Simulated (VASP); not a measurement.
Method: optB86b-vdW, VASP's PBE PAW potentials (set 64) (plane waves; VASP).

A VASP calculation is set up with these files.

### INCAR
```
AGGAC  =  0.0
ALGO  =  Normal
EDIFF  =  1E-7
EDIFFG  =  -0.01
ENCUT  =  520
GGA  =  MK
IBRION  =  2
ISIF  =  4
ISMEAR  =  0
LASPH  =  .True.
LCHARG  =  .False.
LMAXMIX  =  6
LREAL  =  .False.
LUSE_VDW  =  .True.
LWAVE  =  .False.
NELM  =  100
NSW  =  30
PARAM1  =  0.1234
PARAM2  =  1.0
PREC  =  Accurate
SIGMA  =  0.05
SYSTEM  =  HfS2
```

### KPOINTS
```
Automatic mesh
0
Gamma
7 7 4
0 0 0
```

### POSCAR
```
HfS2
1
    1.8248024976    -3.1606504249     0.0000000000
    1.8248024976     3.1606504249     0.0000000000
    0.0000000000     0.0000000000     5.8897581853
Hf S
1 2
Direct
  0.0000000000   0.0000000000   1.0000000000
  0.3333330000   0.6666670000   0.2492685843
  0.6666670000   0.3333330000   0.7507314157
```

POTCAR, in this order: Hf_pv S (PBE.64 set). Program: vasp_std.

The run wrote:

### OSZICAR
```
       N       E                     dE             d eps       ncg     rms          rms(c)
DAV:   1     0.102302790358E+03    0.10230E+03   -0.11031E+04   840   0.130E+03
DAV:   2    -0.139813114860E+02   -0.11628E+03   -0.11393E+03  1127   0.259E+02
DAV:   3    -0.195893907175E+02   -0.56081E+01   -0.55994E+01  1155   0.524E+01
DAV:   4    -0.196564686949E+02   -0.67078E-01   -0.67064E-01  1148   0.664E+00
DAV:   5    -0.196580824247E+02   -0.16137E-02   -0.16136E-02  1191   0.927E-01    0.469E+01
DAV:   6    -0.178885412442E+02    0.17695E+01   -0.63155E+00   994   0.122E+01    0.360E+01
DAV:   7    -0.178320507819E+02    0.56490E-01   -0.14641E+00  1155   0.776E+00    0.431E+00
DAV:   8    -0.178004905748E+02    0.31560E-01   -0.16387E-01  1036   0.267E+00    0.158E+00
DAV:   9    -0.177960996444E+02    0.43909E-02   -0.28879E-02  1134   0.107E+00    0.644E-01
DAV:  10    -0.177962159861E+02   -0.11634E-03   -0.29525E-03  1148   0.330E-01    0.275E-01
DAV:  11    -0.177962859440E+02   -0.69958E-04   -0.31146E-04  1212   0.121E-01    0.364E-01
DAV:  12    -0.177962544551E+02    0.31489E-04   -0.12943E-04  1106   0.629E-02    0.284E-02
DAV:  13    -0.177962559124E+02   -0.14573E-05   -0.56927E-06  1127   0.183E-02    0.127E-02
DAV:  14    -0.177962559533E+02   -0.40870E-07   -0.57786E-07  1184   0.535E-03
   1 F= -.17796256E+02 E0= -.17796256E+02  d E =-.177963E+02
       N       E                     dE             d eps       ncg     rms          rms(c)
DAV:   1    -0.178035098506E+02   -0.72539E-02   -0.72261E-01   840   0.456E+00    0.103E+00
DAV:   2    -0.178054737431E+02   -0.19639E-02   -0.34976E-02   994   0.118E+00    0.593E-01
DAV:   3    -0.178053051358E+02    0.16861E-03   -0.96511E-04  1172   0.211E-01    0.255E-01
DAV:   4    -0.178052749411E+02    0.30195E-04   -0.28519E-04  1057   0.928E-02    0.904E-02
DAV:   5    -0.178052777633E+02   -0.28222E-05   -0.14757E-05  1148   0.265E-02    0.308E-02
DAV:   6    -0.178052759700E+02    0.17933E-05   -0.69083E-06  1050   0.147E-02    0.138E-02
DAV:   7    -0.178052759170E+02    0.52983E-07   -0.12178E-06  1156   0.613E-03    0.506E-03
DAV:   8    -0.178052759301E+02   -0.13081E-07   -0.16895E-07   714   0.248E-03
   2 F= -.17805276E+02 E0= -.17805276E+02  d E =-.901998E-02
       N       E                     dE             d eps       ncg     rms          rms(c)
DAV:   1    -0.178066576525E+02   -0.13817E-02   -0.56755E-01   840   0.405E+00    0.929E-01
DAV:   2    -0.178081650103E+02   -0.15074E-02   -0.27234E-02   973   0.105E+00    0.533E-01
DAV:   3    -0.178080299807E+02    0.13503E-03   -0.78702E-04  1151   0.191E-01    0.221E-01
DAV:   4    -0.178080081203E+02    0.21860E-04   -0.21431E-04  1029   0.809E-02    0.790E-02
DAV:   5    -0.178080104082E+02   -0.22879E-05   -0.10438E-05  1141   0.228E-02    0.260E-02
DAV:   6    -0.178080091228E+02    0.12854E-05   -0.55774E-06   980   0.133E-02    0.123E-02
DAV:   7    -0.178080091056E+02    0.17205E-07   -0.77924E-07  1106   0.497E-03
   3 F= -.17808009E+02 E0= -.17808009E+02  d E =-.117532E-01
       N       E                     dE             d eps       ncg     rms          rms(c)
DAV:   1    -0.178138702416E+02   -0.58611E-02   -0.26181E-01   840   0.353E+00    0.577E-01
DAV:   2    -0.178102591824E+02    0.36111E-02   -0.14727E-02  1106   0.808E-01    0.252E-01
DAV:   3    -0.178097364274E+02    0.52275E-03   -0.13672E-03  1084   0.214E-01    0.117E-01
DAV:   4    -0.178096034755E+02    0.13295E-03   -0.25179E-04  1109   0.959E-02    0.687E-02
DAV:   5    -0.178095749270E+02    0.28548E-04   -0.73294E-05  1064   0.525E-02    0.301E-02
DAV:   6    -0.178095758223E+02   -0.89527E-06   -0.76691E-06  1071   0.195E-02    0.134E-02
DAV:   7    -0.178095761487E+02   -0.32642E-06   -0.15551E-06  1085   0.733E-03    0.537E-03
DAV:   8    -0.178095762023E+02   -0.53567E-07   -0.13502E-07   623   0.260E-03
   4 F= -.17809576E+02 E0= -.17809576E+02  d E =-.156710E-02
       N       E                     dE             d eps       ncg     rms          rms(c)
DAV:   1    -0.178122319406E+02   -0.26558E-02   -0.14060E-01   840   0.259E+00    0.422E-01
DAV:   2    -0.178102786527E+02    0.19533E-02   -0.79489E-03  1106   0.593E-01    0.184E-01
DAV:   3    -0.178099983118E+02    0.28034E-03   -0.72890E-04  1099   0.157E-01    0.850E-02
DAV:   4    -0.178099265551E+02    0.71757E-04   -0.13655E-04  1125   0.707E-02    0.504E-02
DAV:   5    -0.178099109471E+02    0.15608E-04   -0.38926E-05  1050   0.381E-02    0.223E-02
DAV:   6    -0.178099113739E+02   -0.42689E-06   -0.41374E-06  1086   0.144E-02    0.996E-03
DAV:   7    -0.178099115395E+02   -0.16556E-06   -0.81394E-07  1065   0.531E-03    0.402E-03
DAV:   8    -0.178099115709E+02   -0.31408E-07   -0.69898E-08   560   0.190E-03
   5 F= -.17809912E+02 E0= -.17809912E+02  d E =-.190247E-02
```

**OUTCAR**
```
------------------------ aborting loop because EDIFF is reached ----------------------------------------
  FORCE on cell =-STRESS in cart. coord.  units (eV):
  Direction    XX          YY          ZZ          XY          YZ          ZX
  --------------------------------------------------------------------------------------
  Total       -0.3162890     -0.3162889     -0.3236873      0.0000000      0.0000000      0.0000000
  in kB       -7.4589005     -7.4588996     -7.6333714      0.0000000      0.0000000      0.0000000
  external PRESSURE =      -7.5170572 kB  Pullay stress =       0.0000000 kB
  volume of cell :       67.94
      direct lattice vectors                 reciprocal lattice vectors
     1.813253613 -3.140647198  0.000000000     0.275747417 -0.159202855 -0.000000000
     1.813253613  3.140647198  0.000000000     0.275747417  0.159202855 -0.000000000
     0.000000000 -0.000000000  5.965022567    -0.000000000  0.000000000  0.167643959
  FREE ENERGIE OF THE ION-ELECTRON SYSTEM (eV)
  ---------------------------------------------------
  free  energy   TOTEN  =       -17.8099115709 eV

  energy  without entropy=      -17.8099115709  energy(sigma->0) =      -17.80991157

 reached required accuracy - stopping structural energy minimisation
```
(Selected blocks of OUTCAR.)

**CONTCAR**
```
HfS2
   1.00000000000000
     1.8132536132014980   -3.1406471980629371    0.0000000000000000
     1.8132536132014980    3.1406471980629371    0.0000000000000000
     0.0000000000000000   -0.0000000000000000    5.9650225672601547
  Hf              S
     1     2
Direct
     0.0000000000000000    0.0000000000000000    0.0000000000000000
     0.3333330000000032    0.6666669999999968    0.2433320906682465
     0.6666669999999968    0.3333330000000032    0.7566679093317534
```

The compound is HfS2 in the 1T layered structure. This cell is one point of a volume scan, at 1.03 of the reference volume. Symmetry was kept, so distortions that lower it aren't found.
